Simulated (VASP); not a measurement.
Level of theory: r2SCAN meta-GGA, VASP's PBE PAW potentials (set 64) (plane waves; VASP).

VASP ran on this input.

### INCAR
```
ALGO = Normal   ! blocked Davidson
EDIFFG = -0.01
LORBIT = 10
IBRION = 2   ! conjugate gradients
NELM = 100   ! most electronic steps
ENCUT = 400
PREC = Accurate
NSW = 60   ! most ionic steps
SYSTEM = Co
SIGMA = 0.1   ! width (eV)
ISIF = 3   ! ions, shape and volume
LCHARG = F
LMIXTAU = T
ISPIN = 2   ! spin-polarised
LASPH = T
ISMEAR = 1   ! Methfessel-Paxton
LWAVE = F
LMAXMIX = 4   ! l cut-off of mixed one-centre charges
EDIFF = 1E-6   ! SCF stop (eV)
LREAL = F   ! projection in real space or not
METAGGA = R2SCAN
```

### KPOINTS
```
Automatic mesh
0
Gamma
16 16 16
0 0 0
```

### POSCAR
```
Co
1
    0.0000000000     1.7566550000     1.7566550000
    1.7566550000     0.0000000000     1.7566550000
    1.7566550000     1.7566550000     0.0000000000
Co
1
Direct
  0.0000000000   0.0000000000   0.0000000000
```

POTCAR, in this order: Co (PBE.64 set). Program: vasp_std. The INCAR's line for the spin-polarised start is left out here.

Output

OSZICAR:
```
       N       E                     dE             d eps       ncg     rms          rms(c)
DAV:   1     0.942341312276E+01    0.94234E+01   -0.36308E+03  5292   0.989E+02
DAV:   2    -0.153277036806E+02   -0.24751E+02   -0.23441E+02  5297   0.144E+02
DAV:   3    -0.157216179384E+02   -0.39391E+00   -0.39319E+00  6094   0.240E+01
DAV:   4    -0.157281261090E+02   -0.65082E-02   -0.65075E-02  6491   0.258E+00
DAV:   5    -0.157283256549E+02   -0.19955E-03   -0.19954E-03  6499   0.346E-01    0.124E+01
DAV:   6    -0.134718004904E+02    0.22565E+01   -0.29574E+01  5543   0.887E+01    0.802E+00
DAV:   7    -0.132285267403E+02    0.24327E+00   -0.54416E+00  5600   0.316E+01    0.400E+00
DAV:   8    -0.132328561775E+02   -0.43294E-02   -0.34282E-02  6702   0.186E+00    0.164E+00
DAV:   9    -0.132290337163E+02    0.38225E-02   -0.73596E-02  6140   0.304E+00    0.534E-01
DAV:  10    -0.132361315374E+02   -0.70978E-02   -0.77047E-02  6200   0.243E+00    0.315E-01
DAV:  11    -0.132371744968E+02   -0.10430E-02   -0.38728E-03  6558   0.772E-01    0.189E-01
DAV:  12    -0.132381123220E+02   -0.93783E-03   -0.16796E-02  6227   0.118E+00    0.106E-01
DAV:  13    -0.132381536458E+02   -0.41324E-04   -0.40522E-04  6197   0.277E-01    0.376E-02
DAV:  14    -0.132381578432E+02   -0.41974E-05   -0.18485E-05  6515   0.542E-02    0.153E-02
DAV:  15    -0.132381554875E+02    0.23557E-05   -0.11847E-05  5085   0.436E-02    0.319E-03
DAV:  16    -0.132381562474E+02   -0.75987E-06   -0.65874E-07  3056   0.915E-03
   1 F= -.13238156E+02 E0= -.13238376E+02  d E =-.132382E+02  mag=     1.8170
       N       E                     dE             d eps       ncg     rms          rms(c)
DAV:   1    -0.132466751333E+02   -0.85196E-02   -0.16803E-01  5464   0.698E+00    0.735E-01
DAV:   2    -0.132389054435E+02    0.77697E-02   -0.90184E-02  5578   0.459E+00    0.521E-01
DAV:   3    -0.132382796438E+02    0.62580E-03   -0.79283E-03  5659   0.139E+00    0.267E-01
DAV:   4    -0.132382172290E+02    0.62415E-04   -0.80305E-05  5567   0.103E-01    0.668E-02
DAV:   5    -0.132381299429E+02    0.87286E-04   -0.18002E-04  6392   0.127E-01    0.191E-02
DAV:   6    -0.132381295561E+02    0.38677E-06   -0.95481E-06  5442   0.353E-02
   2 F= -.13238130E+02 E0= -.13238359E+02  d E =0.266912E-04  mag=     1.8157
       N       E                     dE             d eps       ncg     rms          rms(c)
DAV:   1    -0.132408281942E+02   -0.26983E-02   -0.50807E-02  5464   0.385E+00    0.400E-01
DAV:   2    -0.132385488528E+02    0.22793E-02   -0.27049E-02  5609   0.249E+00    0.292E-01
DAV:   3    -0.132383467143E+02    0.20214E-03   -0.23315E-03  5694   0.752E-01    0.147E-01
DAV:   4    -0.132383191359E+02    0.27578E-04   -0.25247E-05  5598   0.572E-02    0.379E-02
DAV:   5    -0.132382891036E+02    0.30032E-04   -0.57538E-05  6418   0.719E-02    0.107E-02
DAV:   6    -0.132382902635E+02   -0.11600E-05   -0.31033E-06  5154   0.197E-02    0.466E-03
DAV:   7    -0.132382920727E+02   -0.18092E-05   -0.15952E-06  3987   0.131E-02    0.125E-03
DAV:   8    -0.132382920682E+02    0.45294E-08   -0.10540E-07  2658   0.490E-03
   3 F= -.13238292E+02 E0= -.13238516E+02  d E =-.135821E-03  mag=     1.8163
```

File OUTCAR:
```
------------------------ aborting loop because EDIFF is reached ----------------------------------------
  FORCE on cell =-STRESS in cart. coord.  units (eV):
  Direction    XX          YY          ZZ          XY          YZ          ZX
  --------------------------------------------------------------------------------------
  Total       -0.0047436     -0.0047436     -0.0047436      0.0000000      0.0000000      0.0000000
  in kB       -0.7038730     -0.7038730     -0.7038730      0.0000000      0.0000000      0.0000000
  external PRESSURE =      -0.7038730 kB  Pullay stress =       0.0000000 kB
  volume of cell :       10.80
      direct lattice vectors                 reciprocal lattice vectors
    -0.000000000  1.754273446  1.754273446    -0.285018280  0.285018280  0.285018280
     1.754273446 -0.000000000  1.754273446     0.285018280 -0.285018280  0.285018280
     1.754273446  1.754273446 -0.000000000     0.285018280  0.285018280 -0.285018280
 POSITION                                       TOTAL-FORCE (eV/Angst)
 -----------------------------------------------------------------------------------
      0.00000      0.00000      0.00000        -0.000000     -0.000000     -0.000000
 -----------------------------------------------------------------------------------
    total drift:                                0.000000      0.000000      0.000000
  FREE ENERGIE OF THE ION-ELECTRON SYSTEM (eV)
  ---------------------------------------------------
  free  energy   TOTEN  =       -13.2382920682 eV

  energy  without entropy=      -13.2389643571  energy(sigma->0) =      -13.23851616

 total charge

# of ion       s       p       d       tot
------------------------------------------
    1        0.514   0.571   7.216   8.301

 magnetization (x)

# of ion       s       p       d       tot
------------------------------------------
    1       -0.002  -0.060   1.931   1.870

 reached required accuracy - stopping structural energy minimisation
```
(Selected blocks of OUTCAR.)

CONTCAR:
```
Co
   1.00000000000000
    -0.0000000000000000    1.7542734461986562    1.7542734461986562
     1.7542734461986562   -0.0000000000000000    1.7542734461986562
     1.7542734461986562    1.7542734461986562   -0.0000000000000000
  Co
     1
Direct
     0.0000000000000000    0.0000000000000000    0.0000000000000000
```

The run has a spin-polarised start.

The structure comes from a computed database's Co entry (Fm-3m); how it stands against other phases isn't given here. This run relaxes it. Symmetry was kept, so distortions that lower it aren't found.
